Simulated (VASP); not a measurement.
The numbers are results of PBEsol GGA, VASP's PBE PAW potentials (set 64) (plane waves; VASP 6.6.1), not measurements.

A VASP calculation is set up with these files.

KPOINTS:
```
k-points along high-symmetry lines
10
Line-mode
Reciprocal
  0.000000   0.000000   0.000000 ! GAMMA
  0.500000  -0.000000   0.000000 ! M

  0.500000  -0.000000   0.000000 ! M
  0.333333   0.333333   0.000000 ! K

  0.333333   0.333333   0.000000 ! K
  0.000000   0.000000   0.000000 ! GAMMA

  0.000000   0.000000   0.000000 ! GAMMA
  0.000000   0.000000   0.500000 ! A

  0.000000   0.000000   0.500000 ! A
  0.500000  -0.000000   0.500000 ! L

  0.500000  -0.000000   0.500000 ! L
  0.333333   0.333333   0.500000 ! H

  0.333333   0.333333   0.500000 ! H
  0.000000   0.000000   0.500000 ! A

  0.500000  -0.000000   0.500000 ! L
  0.500000  -0.000000   0.000000 ! M

  0.333333   0.333333   0.500000 ! H
  0.333333   0.333333   0.000000 ! K
```

### INCAR
```
# general
SYSTEM  = TiP
PREC    = Accurate
ENCUT   = 400   # plane-wave cut-off (eV)
LREAL   = .FALSE.
LASPH   = .TRUE.   # aspherical one-centre terms
ICHARG  = 11

# electronic loop
EDIFF   = 1E-7   # SCF stop (eV)
NELM    = 100   # most electronic steps
ALGO    = Normal   # blocked Davidson
LMAXMIX = 4   # l cut-off of mixed one-centre charges

# smearing
ISMEAR  = 0   # Gaussian
SIGMA   = 0.05   # width (eV)

# functional
GGA     = PS   # PBEsol

# output
LWAVE   = .FALSE.
LCHARG  = .FALSE.
LORBIT  = 11   # lm-projected
```

### POSCAR
```
TiP
1.0
  4.1872539602   0.0000000000   0.0000000000
 -2.0936269801   3.6262682807   0.0000000000
  0.0000000000   0.0000000000   4.8129806597
Ti P
2 2
Cartesian
 -0.0000020936   2.4175133959   4.5121387093
  2.0936290737   1.2087548848   2.1056483795
 -0.0000020936   2.4175133959   2.1057096978
  2.0936290737   1.2087548848   4.5122000276
```

POTCAR, in this order: Ti_sv P (PBE.64 set). Program: vasp_std. Read from the step before: CHGCAR.

Output of the run:

### OUTCAR
```
 ion  position               nearest neighbor table
   1  0.333  0.667  0.937-   3 2.41   3 2.41   4 2.42   4 2.42   4 2.42
   2  0.667  0.333  0.437-   4 2.41   4 2.41   3 2.42   3 2.42   3 2.42
   3  0.333  0.667  0.438-   1 2.41   1 2.41   2 2.42   2 2.42   2 2.42
   4  0.667  0.333  0.938-   2 2.41   2 2.41   1 2.42   1 2.42   1 2.42
  LATTYP: Found a hexagonal cell.
 ALAT       =     4.1872539602
 C/A-ratio  =     1.1494360518
 Subroutine PRICEL returns:
 Original cell was already a primitive cell.
 Subroutine GETGRP returns: Found 12 space group operations
The static configuration has the point symmetry C_3v.
 The point group associated with its full space group is C_6v.
The dynamic configuration has the point symmetry C_3v.
 Subroutine INISYM returns: Found 12 space group operations
   k-points           NKPTS =     90   k-points in BZ     NKDIM =     90   number of bands    NBANDS=     21
   number of dos      NEDOS =    301   number of ions     NIONS =      4
   total plane-waves  NPLWV =  25088
   dimension x,y,z NGX =    28 NGY =   28 NGZ =   32
   dimension x,y,z NGXF=    56 NGYF=   56 NGZF=   64
   ions per type =               2   2
   PREC   = accura    normal or accurate (medium, high low for compatibility)
   ISTART =      0    job   : 0-new  1-cont  2-samecut
   ICHARG =     11    charge: 1-file 2-atom 10-const
   ISPIN  =      1    spin polarized calculation?
   LNONCOLLINEAR =      F non collinear calculations
   LSORBIT =      F    spin-orbit coupling
   INIWAV =      1    electr: 0-lowe 1-rand  2-diag
   ENCUT  =  400.0 eV  29.40 Ry    5.42 a.u.   6.83  6.83  7.85*2*pi/ulx,y,z
   NELM   =    100;   NELMIN=  2; NELMDL= -5     # of ELM steps
   EDIFF  = 0.1E-06   stopping-criterion for ELM
   LREAL  =      F    real-space projection
   NLSPLINE    = F    spline interpolate recip. space projectors
   LMAXMIX     =    4 max onsite mixed and CHGCAR
   VOSKOWN=      0    Vosko Wilk Nusair interpolation
   EDIFFG = 0.1E-05   stopping-criterion for IOM
   NSW    =      0    number of steps for IOM
   NBLOCK =      1;   KBLOCK =      1    inner block; outer block
   IBRION =     -1    ionic relax: 0-MD 1-quasi-New 2-CG
   NFREE  =      0    steps in history (QN), initial steepest desc. (CG)
...
```

### OSZICAR
```
       N       E                     dE             d eps       ncg     rms          rms(c)
DAV:   1     0.330213182865E+03    0.33021E+03   -0.15631E+04  3828   0.151E+03
DAV:   2     0.123987969944E+02   -0.31781E+03   -0.31093E+03  3870   0.456E+02
DAV:   3    -0.282522642096E+02   -0.40651E+02   -0.39872E+02  7109   0.135E+02
DAV:   4    -0.317155042789E+02   -0.34632E+01   -0.34047E+01  5197   0.357E+01
DAV:   5    -0.319788029104E+02   -0.26330E+00   -0.26314E+00  5776   0.783E+00
DAV:   6    -0.319831188273E+02   -0.43159E-02   -0.43152E-02  5122   0.117E+00
DAV:   7    -0.319832823326E+02   -0.16351E-03   -0.16350E-03  5744   0.201E-01
DAV:   8    -0.319832858046E+02   -0.34721E-05   -0.34711E-05  5146   0.258E-02
DAV:   9    -0.319832859331E+02   -0.12846E-06   -0.12887E-06  5405   0.480E-03
DAV:  10    -0.319832859372E+02   -0.40654E-08   -0.44782E-08  3332   0.801E-04
   1 F= -.31983286E+02 E0= -.31981690E+02  d E =-.319242E-02
```

File OUTCAR:
```
 val. band max:        7.0074518439   @ k =   0.3333   0.3333   0.1667

 cond. band min:       7.0235464772   @ k =   0.4074   0.1852   0.5000



 k-point     1 :       0.0000    0.0000    0.0000
  band No.  band energies     occupation
      1     -49.7897      2.00000
      2     -49.7693      2.00000
      3     -26.2331      2.00000
      4     -26.2254      2.00000
      5     -26.2254      2.00000
      6     -26.1742      2.00000
      7     -26.1742      2.00000
      8     -26.1083      2.00000
      9      -4.9880      2.00000
     10      -2.7915      2.00000
     11       2.9775      2.00000
     12       3.6392      2.00000
     13       3.6392      2.00000
     14       4.2462      2.00000
     15       4.2462      2.00000
     16       6.5197      2.00000
     17       6.5197      2.00000
     18       7.0840      0.07274
     19       7.8795      0.00000
     20       8.5179      0.00000
     21       8.5180      0.00000

 k-point     2 :       0.0556    0.0000    0.0000
  band No.  band energies     occupation
      1     -49.7894      2.00000
      2     -49.7695      2.00000
      3     -26.2322      2.00000
      4     -26.2257      2.00000
      5     -26.2257      2.00000
      6     -26.1750      2.00000
      7     -26.1740      2.00000
      8     -26.1091      2.00000
      9      -4.9644      2.00000
     10      -2.7914      2.00000
     11       2.9896      2.00000
     12       3.6147      2.00000
     13       3.6373      2.00000
     14       4.2094      2.00000
     15       4.2880      2.00000
     16       6.4221      2.00000
     17       6.4991      2.00000
     18       7.1230      0.00376
     19       7.9580      0.00000
     20       8.5364      0.00000
     21       8.5380      0.00000

 k-point     3 :       0.1111    0.0000    0.0000
  band No.  band energies     occupation
      1     -49.7890      2.00000
      2     -49.7699      2.00000
      3     -26.2296      2.00000
      4     -26.2268      2.00000
...
```

The density is held fixed in this step, so its total energy and stress have no physical meaning. The bands are those of a metal: band 18 is partly filled, and the printed valence maximum and conduction minimum are only the levels next to the Fermi level, not the edges of a gap.

The structure was generated: TiP was put into the wurtzite type (P6_3mc), which need not be its known phase. It was relaxed first, which changed the volume by -38 %. The relaxed cell has space group P6_3/mmc.
